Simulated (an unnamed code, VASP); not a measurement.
**GaCu2PCl2: VASP beside the unnamed code**

Aim: how closely do two programs agree when they are given the same cell, functional and k mesh? The cell is generated by rule, not measured, and may not be a known phase. The cell is taken from a series of runs on this material, whose earlier steps may have relaxed, scaled, displaced or heated it; both programs get it as it stands.

Main program and level: unnamed code; plane waves, with VASP 6.6.1 beside it; PBEsol.

## 1. The starting structure

The structure is orthorhombic, space group Imm2 (No. 44). Conventional cell: a = 3.835 Å, b = 3.835 Å, c = 16.270 Å, α = 90.00°, β = 90.00°, γ = 90.00°. Nearest to Cl lie 4 Cu at 2.35 Å. Nearest to Cl lie 2 Cu at 2.35 Å and 2 Ga at 2.35 Å. Nearest to Cu lie 2 P at 2.35 Å and 2 Cl at 2.35 Å. Nearest to Cu lie 4 Cl at 2.35 Å. Ga has 2 P at 2.35 Å and 2 Cl at 2.35 Å nearest. P has 2 Cu at 2.35 Å and 2 Ga at 2.35 Å nearest. Farther neighbours and most contacts between anions are not listed.

Structure file:

```xyz
6
Lattice="2.7117 2.7117 0.0000 -2.7117 2.7117 0.0000 2.7117 0.0000 8.1350" Properties=species:S:1:pos:R:3 pbc="T T T"
Cl    1.3558    4.0675    4.0675
Cl    1.3558    1.3558    6.7792
Cu    0.0000    2.7117    2.7117
Cu    2.7117    2.7117    5.4233
Ga    0.0000    0.0000    0.0000
P     1.3558    1.3558    1.3558
```

## 2. VASP: relaxation of cell and atoms, PBEsol, pair 1

The relaxed volume is the usual yardstick between codes: in a stiff, nearly cubic crystal its relative difference is about their pressure difference at one cell divided by the bulk modulus.

Lines of VASP's logs that name or quote its potential files are left out.

The input, INCAR:

```
SYSTEM = GaCu2PCl2
PREC = Accurate
ENCUT = 600
EDIFF = 1E-07
NELM = 120
ISMEAR = 0
SIGMA = 0.1
LREAL = .FALSE.
ALGO = Normal
GGA = PS
NBANDS = 33
LASPH = .TRUE.
LORBIT = 11
LWAVE = .FALSE.
LCHARG = .FALSE.
ISIF = 3
IBRION = 2
NSW = 80
EDIFFG = -0.005
GGA_COMPAT = .FALSE.
NELMIN = 4
EFERMI = MIDGAP
KPAR = 2
```

The input, POSCAR:

```
GaCu2PCl2
1.0
    2.7116700000      2.7116700000      0.0000000000
   -2.7116700000      2.7116700000      0.0000000000
    2.7116700000      0.0000000000      8.1350000000
Cl Cu Ga P
2 2 1 1
Direct
    0.7500000000      0.7500000000      0.5000000000
    0.0833334972      0.4166665028      0.8333330055
    0.3333334972      0.6666665027      0.3333330055
    0.6666665027      0.3333334972      0.6666669945
    0.0000000000      0.0000000000      0.0000000000
    0.4166665028      0.0833334972      0.1666669945
```

The input, KPOINTS:

```
Automatic mesh
0
Gamma
6 6 6
0 0 0
```

Potentials, in the order of the species: Cl, Cu, Ga_d and P (PBE family, release 64).

The run is started by

```console
$ mpirun -np 2 vasp_std
```

Numbers of over 12 decimals in the logs are rounded to 6 here.

What it wrote:

```text
[banner, memory and clock lines left out]
running    2 mpi-ranks, on    1 nodes
 distrk:  each k-point on    1 cores,    2 groups
 distr:  one band on    1 cores,    1 groups

 POSCAR found type information on POSCAR ClCuGaP
 POSCAR found :  4 types and       6 ions
|                                                                             |
|               ----> ADVICE to this user running VASP <----                  |
|                                                                             |
|     You enforced a specific xc type in the INCAR file but a different       |
|     [... a line on the potential file left out ...]
|     I HOPE YOU KNOW WHAT YOU ARE DOING!                                     |
|                                                                             |

 LDA part: xc-table for (Slater+PW92), standard interpolation
 POSCAR, INCAR and KPOINTS ok, starting setup
 FFT: planning ... GRIDC
 FFT: planning ... GRID_SOFT
 FFT: planning ... GRID
 WAVECAR not read
 entering main loop
       N       E                     dE             d eps       ncg     rms          rms(c)
DAV:   1     0.524514751651E+03    0.52451E+03   -0.26554E+04  3140   0.240E+03
DAV:   2     0.661165782988E+02   -0.45840E+03   -0.44647E+03  3060   0.528E+02
DAV:   3    -0.196012821148E+02   -0.85718E+02   -0.83778E+02  4434   0.208E+02
DAV:   4    -0.248503108955E+02   -0.52490E+01   -0.52114E+01  4482   0.508E+01
DAV:   5    -0.249884597897E+02   -0.13815E+00   -0.13787E+00  4776   0.829E+00    0.139E+01
DAV:   6    -0.243718701021E+02    0.61659E+00   -0.27758E+01  4844   0.902E+01    0.918E+00
DAV:   7    -0.228928886788E+02    0.14790E+01   -0.86854E+00  4216   0.745E+01    0.647E+00
DAV:   8    -0.230486179657E+02   -0.15573E+00   -0.19686E+00  4656   0.128E+01    0.452E+00
DAV:   9    -0.229834228116E+02    0.65195E-01   -0.98041E-01  4551   0.190E+01    0.105E+00
DAV:  10    -0.229664310330E+02    0.16992E-01   -0.14290E-01  4264   0.908E+00    0.292E-01
DAV:  11    -0.229677845837E+02   -0.13536E-02   -0.26124E-02  4623   0.464E+00    0.302E-01
DAV:  12    -0.229670936763E+02    0.69091E-03   -0.36607E-03  5143   0.146E+00    0.158E-01
DAV:  13    -0.229668785309E+02    0.21515E-03   -0.21335E-03  5110   0.131E+00    0.673E-02
DAV:  14    -0.229669151807E+02   -0.36650E-04   -0.45369E-04  3600   0.128E-01    0.482E-02
DAV:  15    -0.229668955135E+02    0.19667E-04   -0.76117E-05  4862   0.211E-01    0.128E-02
DAV:  16    -0.229668959701E+02   -0.45654E-06   -0.31134E-05  4690   0.733E-02    0.725E-03
DAV:  17    -0.229668961187E+02   -0.14862E-06   -0.18843E-06  4575   0.106E-02    0.494E-03
DAV:  18    -0.229668959011E+02    0.21757E-06   -0.27087E-07  3009   0.110E-02    0.146E-03
DAV:  19    -0.229668958485E+02    0.52564E-07   -0.40223E-07  2924   0.865E-03
   1 F= -.22966896E+02 E0= -.22963663E+02  d E =-.229669E+02
[... from here on, the cycles between the ionic steps are left out ...]
   2 F= -.23313528E+02 E0= -.23311142E+02  d E =-.346632E+00
  11 F= -.23556687E+02 E0= -.23556126E+02  d E =-.340990E-02
  12 F= -.23557195E+02 E0= -.23556483E+02  d E =-.507678E-03
  13 F= -.23557307E+02 E0= -.23556641E+02  d E =-.619548E-03
  14 F= -.23557554E+02 E0= -.23556831E+02  d E =-.247404E-03
  15 F= -.23557570E+02 E0= -.23556830E+02  d E =-.263491E-03
  16 F= -.23557624E+02 E0= -.23556875E+02  d E =-.536325E-04
  17 F= -.23557630E+02 E0= -.23556883E+02  d E =-.598486E-04
  18 F= -.23557651E+02 E0= -.23556890E+02  d E =-.211624E-04
  19 F= -.23557659E+02 E0= -.23556883E+02  d E =-.288505E-04
 curvature:  -2.61 expect dE=-0.174E-04 dE for cont linesearch -0.205E-08
 trial: gam= 0.35536 g(F)=  0.573E-05 g(S)=  0.919E-06 ort = 0.127E-06 (trialstep = 0.225E+01)
 search vector abs. value=  0.932E-05
 bond charge predicted
       N       E                     dE             d eps       ncg     rms          rms(c)
DAV:   1    -0.235577245103E+02   -0.65610E-04   -0.66069E-03  4179   0.725E-01    0.725E-02
DAV:   2    -0.235576989218E+02    0.25589E-04   -0.97685E-04  4165   0.584E-01    0.397E-02
DAV:   3    -0.235576664191E+02    0.32503E-04   -0.23384E-04  3940   0.378E-01    0.203E-02
DAV:   4    -0.235576624910E+02    0.39281E-05   -0.40859E-05  4350   0.173E-01    0.119E-02
DAV:   5    -0.235576607451E+02    0.17459E-05   -0.91099E-06  4592   0.887E-02    0.570E-03
DAV:   6    -0.235576607350E+02    0.10113E-07   -0.19745E-06  4011   0.224E-02    0.194E-03
DAV:   7    -0.235576607737E+02   -0.38738E-07   -0.56927E-07  3150   0.150E-02
  20 F= -.23557661E+02 E0= -.23556885E+02  d E =-.187082E-05
 trial-energy change:   -0.000002  1 .order   -0.000005   -0.000015    0.000004
 step:   1.1445(harm=  1.7376)  dis= 0.00031  next Energy=   -23.557662 (dE=-0.338E-05)
 reached required accuracy - stopping structural energy minimisation
```

Parts of OUTCAR (step 2):

```text
ion  position               nearest neighbor table
   1  0.750  0.750  0.500-   3 2.35   4 2.35   3 2.35   4 2.35
   2  0.083  0.417  0.833-   4 2.35   4 2.35   5 2.35   5 2.35
   3  0.333  0.667  0.333-   6 2.35   6 2.35   1 2.35   1 2.35
   4  0.667  0.333  0.667-   2 2.35   2 2.35   1 2.35   1 2.35
   5  0.000  0.000  0.000-   2 2.35   6 2.35   2 2.35   6 2.35
   6  0.417  0.083  0.167-   3 2.35   3 2.35   5 2.35   5 2.35

  LATTYP: Found a body centered tetragonal cell.
 ALAT       =     3.8348804907
 C/A-ratio  =     4.2426354718

 Subroutine GETGRP returns: Found  4 space group operations
 (whereof  4 operations were pure point group operations)

The static configuration has the point symmetry C_2v.

 Found     46 irreducible k-points:

   k-points           NKPTS =     46   k-points in BZ     NKDIM =     46   number of bands    NBANDS=     33

   dimension x,y,z NGX =    32 NGY =   32 NGZ =   70
   dimension x,y,z NGXF=    64 NGYF=   64 NGZF=  140

   ENCUT  =  600.0 eV  44.10 Ry    6.64 a.u.   7.66  7.66 17.13*2*pi/ulx,y,z

   NELECT =      54.0000    total number of electrons

 k-points in reciprocal lattice and weights: Automatic mesh
   0.00000000  0.00000000  0.00000000       0.005
   0.16666667  0.00000000  0.00000000       0.019
   0.00000000 -0.16666667  0.00000000       0.019
   0.33333333  0.00000000  0.00000000       0.019
   0.00000000 -0.33333333  0.00000000       0.019
   0.50000000  0.00000000  0.00000000       0.009
   0.00000000  0.50000000  0.00000000       0.009
   0.16666667  0.16666667  0.00000000       0.019
   0.33333333  0.16666667  0.00000000       0.037
[...]
-0.16666667  0.16666667  0.33333333       0.019
   0.00000000  0.00000000  0.50000000       0.005

 average (electrostatic) potential at core
       1 -92.6282       2 -93.2087       3 -66.0544       4 -65.7205       5 -66.3395
       6 -83.8102

 E-fermi :   4.5261

 k-point     1 :       0.0000    0.0000    0.0000
  band No.  band energies     occupation
    ...
     23       2.9707      2.00000
     24       3.2772      2.00000
     25       3.6873      2.00000
     26       3.8464      2.00000
     27       4.2694      1.99972
     28       4.6354      0.12234
     29       6.2316      0.00000
     30       7.2132      0.00000
     31       7.4763      0.00000
     32       8.7234      0.00000
    ...

 k-point     2 :       0.1667    0.0000    0.0000
  band No.  band energies     occupation
    ...
     23       2.9751      2.00000
     24       3.3199      2.00000
     25       3.3530      2.00000
     26       3.7903      2.00000
     27       4.2672      1.99975
     28       5.2224      0.00000
     29       7.1784      0.00000
     30       7.5452      0.00000
     31       7.8362      0.00000
     32       8.6599      0.00000
    ...

 k-point     3 :       0.0000   -0.1667    0.0000
  band No.  band energies     occupation
    ...
     23       3.0181      2.00000
     24       3.0264      2.00000
     25       3.3215      2.00000
     26       3.6542      2.00000
     27       3.6861      2.00000
     28       5.3472      0.00000
     29       6.4261      0.00000
     30       7.7221      0.00000
     31       8.4506      0.00000
     32       8.5776      0.00000
    ...

  Total        0.0223388      0.0223388      0.0163816      0.0067519      0.0000000      0.0000000
  in kB        0.3014398      0.3014398      0.2210531      0.0911099      0.0000000      0.0000000
  external PRESSURE =       0.2746443 kB  Pullay stress =       0.0000000 kB

  energy-cutoff  :      600.00
  volume of cell :      118.73
      direct lattice vectors                 reciprocal lattice vectors
     2.715934708  2.715934708  0.000000000     0.184098682  0.184098682 -0.065087183
    -2.845413364  2.845413364 -0.000000000    -0.175721393  0.175721393  0.065087183
     2.780674036 -0.064739328  7.682004005    -0.000000000 -0.000000000  0.130174366

 POSITION                                       TOTAL-FORCE (eV/Angst)
 -----------------------------------------------------------------------------------
      1.29323      4.13864      3.92008        -0.000000     -0.000000     -0.002447
      1.35797      1.35797      6.32475         0.000000      0.000000      0.002091
     -0.06474      2.78067      2.31594         0.000000      0.000000      0.001666
      2.71593      2.71593      4.96257         0.000000      0.000000      0.000440
      2.71593      2.71593      0.24759        -0.000000     -0.000000     -0.002217
      1.35797      1.35797      1.43408         0.000000      0.000000      0.000468
 -----------------------------------------------------------------------------------
    total drift:                               -0.000117      0.000326     -0.000044

  FREE ENERGIE OF THE ION-ELECTRON SYSTEM (eV)
  ---------------------------------------------------
  free  energy   TOTEN  =       -23.5576607737 eV

  energy  without entropy=      -23.5561096681  energy(sigma->0) =      -23.55688522

 reached required accuracy - stopping structural energy minimisation

 total charge
# of ion       s       p       d       tot
------------------------------------------
    1        1.580   3.474   0.000   5.054
    2        1.592   3.455   0.000   5.048
    3        0.422   0.362   9.246  10.030
    4        0.301   0.284   9.364   9.949
    5        0.952   0.663  10.007  11.622
    6        1.021   1.513   0.000   2.534
--------------------------------------------------
tot          5.868   9.752  28.617  44.237

[... 3 further parts left out ...]
```

This run has no spin polarisation, so a moment on Cu, if there is one, isn't seen. The gap is under twice the smearing width, so the edge states are partly filled and the run can't tell a small gap from a semimetal. The run keeps the 4 symmetry operations of its start, so it cannot find a distortion of lower symmetry.

(Part 1 of 3 ends here.)

[Lines on the potential files, build, host, timing and source positions are cut from VASP's logs without a mark.]

[Logs are printed without paths, hosts, clocks, repeated set-up lines and the standing remarks that a program may print on its own settings, such as how far it seeks lower states.]

[Hosts, paths, dates, database ids (printed as entryN), source tags and the programs' standing remarks are cut or masked in the printed files.]

[VASP runs that did not converge can be left out without a line of their own.]
